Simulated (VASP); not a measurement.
Level of theory: r2SCAN meta-GGA, VASP's PBE PAW potentials (set 64) (plane waves; VASP).

VASP ran on this input.

### KPOINTS
```
Automatic mesh
0
Gamma
7 7 7
0 0 0
```

**INCAR**
```
! general
SYSTEM  = HgS
PREC    = Accurate
ENCUT   = 520   ! plane-wave cut-off (eV)
LREAL   = .False.   ! projection in real space or not
LASPH   = .True.   ! aspherical one-centre terms

! electronic loop
EDIFF   = 1E-6   ! SCF stop (eV)
NELM    = 100
ALGO    = Normal   ! blocked Davidson
LMAXMIX = 6
LMIXTAU = .True.

! smearing
ISMEAR  = 0   ! Gaussian
SIGMA   = 0.05   ! width (eV)

! functional
METAGGA = R2SCAN

! ions
IBRION  = 2   ! conjugate gradients
NSW     = 60   ! most ionic steps
ISIF    = 3   ! ions, shape and volume
EDIFFG  = -0.01   ! ionic stop

! output
LWAVE   = .False.
LCHARG  = .False.
```

### POSCAR
```
HgS
1
    0.0000000000     2.9250000000     2.9250000000
    2.9250000000     0.0000000000     2.9250000000
    2.9250000000     2.9250000000     0.0000000000
Hg S
1 1
Direct
  0.0000000000   0.0000000000   0.0000000000
  0.2500000000   0.2500000000   0.2500000000
```

POTCAR, in this order: Hg S (PBE.64 set). Program: vasp_std.

The run wrote:

**OSZICAR**
```
       N       E                     dE             d eps       ncg     rms          rms(c)
DAV:   1     0.643081658217E+02    0.64308E+02   -0.91300E+03   520   0.129E+03
DAV:   2    -0.583667729813E+02   -0.12267E+03   -0.11493E+03   575   0.293E+02
DAV:   3    -0.634221703842E+02   -0.50554E+01   -0.50313E+01   630   0.634E+01
DAV:   4    -0.634592045440E+02   -0.37034E-01   -0.37027E-01   570   0.558E+00
DAV:   5    -0.634597306267E+02   -0.52608E-03   -0.52608E-03   625   0.649E-01    0.109E+01
DAV:   6    -0.576222528745E+02    0.58375E+01   -0.38115E+00   525   0.319E+01    0.120E+01
DAV:   7    -0.576253015395E+02   -0.30487E-02   -0.35576E-01   520   0.739E+00    0.705E+00
DAV:   8    -0.575685500091E+02    0.56752E-01   -0.28319E-01   520   0.511E+00    0.146E+00
DAV:   9    -0.577118248211E+02   -0.14327E+00   -0.12498E-01   520   0.361E+00    0.432E-01
DAV:  10    -0.577172354654E+02   -0.54106E-02   -0.10329E-02   550   0.107E+00    0.224E-01
DAV:  11    -0.577152468833E+02    0.19886E-02   -0.32293E-03   530   0.634E-01    0.192E-01
DAV:  12    -0.577187240702E+02   -0.34772E-02   -0.44776E-03   520   0.646E-01    0.682E-02
DAV:  13    -0.577160173329E+02    0.27067E-02   -0.91974E-04   520   0.324E-01    0.770E-02
DAV:  14    -0.577177862586E+02   -0.17689E-02   -0.13380E-04   530   0.117E-01    0.581E-02
DAV:  15    -0.577191481742E+02   -0.13619E-02   -0.25982E-04   530   0.159E-01    0.459E-02
DAV:  16    -0.577194361782E+02   -0.28800E-03   -0.20294E-04   520   0.141E-01    0.997E-03
DAV:  17    -0.577194421539E+02   -0.59757E-05   -0.69180E-06   570   0.233E-02    0.126E-02
DAV:  18    -0.577194441056E+02   -0.19517E-05   -0.66384E-07   370   0.881E-03    0.861E-03
DAV:  19    -0.577194436898E+02    0.41575E-06   -0.33027E-07   275   0.539E-03
   1 F= -.57719444E+02 E0= -.57719331E+02  d E =-.577194E+02
       N       E                     dE             d eps       ncg     rms          rms(c)
DAV:   1    -0.583237169439E+02   -0.60427E+00   -0.13628E+01   525   0.498E+01    0.778E+00
DAV:   2    -0.577725432103E+02    0.55117E+00   -0.12399E+00   525   0.169E+01    0.281E+00
DAV:   3    -0.577447600067E+02    0.27783E-01   -0.13231E-01   520   0.497E+00    0.290E+00
DAV:   4    -0.576994089876E+02    0.45351E-01   -0.63396E-02   520   0.262E+00    0.509E-01
DAV:   5    -0.577346229109E+02   -0.35214E-01   -0.16831E-02   520   0.183E+00    0.315E-01
DAV:   6    -0.577287742635E+02    0.58486E-02   -0.58202E-03   520   0.934E-01    0.748E-02
DAV:   7    -0.577346799400E+02   -0.59057E-02   -0.49577E-03   520   0.980E-01    0.458E-02
DAV:   8    -0.577350662126E+02   -0.38627E-03   -0.65102E-04   530   0.355E-01    0.508E-02
DAV:   9    -0.577351859605E+02   -0.11975E-03   -0.31826E-04   520   0.204E-01    0.238E-02
DAV:  10    -0.577352622250E+02   -0.76264E-04   -0.76973E-05   540   0.116E-01    0.618E-03
DAV:  11    -0.577352585895E+02    0.36355E-05   -0.12041E-05   530   0.545E-02    0.433E-03
DAV:  12    -0.577352671185E+02   -0.85290E-05   -0.19499E-06   529   0.229E-02    0.128E-03
DAV:  13    -0.577352681398E+02   -0.10213E-05   -0.73099E-07   355   0.993E-03    0.110E-03
DAV:  14    -0.577352681169E+02    0.22904E-07   -0.88297E-08   275   0.492E-03
   2 F= -.57735268E+02 E0= -.57735156E+02  d E =-.158244E-01
       N       E                     dE             d eps       ncg     rms          rms(c)
DAV:   1    -0.578007128626E+02   -0.65445E-01   -0.13603E+00   525   0.153E+01    0.199E+00
DAV:   2    -0.577423859675E+02    0.58327E-01   -0.14050E-01   525   0.608E+00    0.722E-01
DAV:   3    -0.577393207447E+02    0.30652E-02   -0.15111E-02   520   0.161E+00    0.735E-01
DAV:   4    -0.577351358032E+02    0.41849E-02   -0.73139E-03   520   0.936E-01    0.118E-01
DAV:   5    -0.577389744314E+02   -0.38386E-02   -0.24079E-03   520   0.681E-01    0.858E-02
DAV:   6    -0.577386521852E+02    0.32225E-03   -0.64118E-04   520   0.308E-01    0.275E-02
DAV:   7    -0.577391324875E+02   -0.48030E-03   -0.30950E-04   520   0.246E-01    0.180E-02
DAV:   8    -0.577391256288E+02    0.68587E-05   -0.26710E-05   540   0.733E-02    0.144E-02
DAV:   9    -0.577391389951E+02   -0.13366E-04   -0.30164E-05   520   0.634E-02    0.935E-03
DAV:  10    -0.577391460328E+02   -0.70377E-05   -0.44909E-06   520   0.291E-02    0.377E-03
DAV:  11    -0.577391450530E+02    0.97983E-06   -0.58640E-07   370   0.122E-02
   3 F= -.57739145E+02 E0= -.57739033E+02  d E =-.197014E-01
```

File OUTCAR:
```
------------------------ aborting loop because EDIFF is reached ----------------------------------------
  FORCE on cell =-STRESS in cart. coord.  units (eV):
  Direction    XX          YY          ZZ          XY          YZ          ZX
  --------------------------------------------------------------------------------------
  Total        0.0039595      0.0039595      0.0039595      0.0000000      0.0000000     -0.0000000
  in kB        0.1212392      0.1212392      0.1212392      0.0000000      0.0000000     -0.0000000
  external PRESSURE =       0.1212392 kB  Pullay stress =       0.0000000 kB
  volume of cell :       52.32
      direct lattice vectors                 reciprocal lattice vectors
     0.000000000  2.968652744  2.968652744    -0.168426570  0.168426570  0.168426570
     2.968652744  0.000000000  2.968652744     0.168426570 -0.168426570  0.168426570
     2.968652744  2.968652744 -0.000000000     0.168426570  0.168426570 -0.168426570
 POSITION                                       TOTAL-FORCE (eV/Angst)
 -----------------------------------------------------------------------------------
      0.00000      0.00000      0.00000         0.000000      0.000000      0.000000
      1.48433      1.48433      1.48433        -0.000000     -0.000000     -0.000000
 -----------------------------------------------------------------------------------
    total drift:                                0.000000      0.000000      0.000000
  FREE ENERGIE OF THE ION-ELECTRON SYSTEM (eV)
  ---------------------------------------------------
  free  energy   TOTEN  =       -57.7391450530 eV

  energy  without entropy=      -57.7389201806  energy(sigma->0) =      -57.73903262

 reached required accuracy - stopping structural energy minimisation
```
(Selected blocks of OUTCAR.)

File CONTCAR:
```
HgS
   1.00000000000000
     0.0000000000000000    2.9686527444058464    2.9686527444058464
     2.9686527444058464    0.0000000000000000    2.9686527444058464
     2.9686527444058464    2.9686527444058464   -0.0000000000000000
  Hg              S
     1     1
Direct
     0.0000000000000000    0.0000000000000000    0.0000000000000000
     0.2500000000000000    0.2500000000000000    0.2500000000000000
```

Energy and stress use the plane-wave basis of the starting cell.

The compound is HgS in the zinc blende structure, metacinnabar; cinnabar is the stable form. This run relaxes it. Symmetry was kept, so distortions that lower it aren't found.
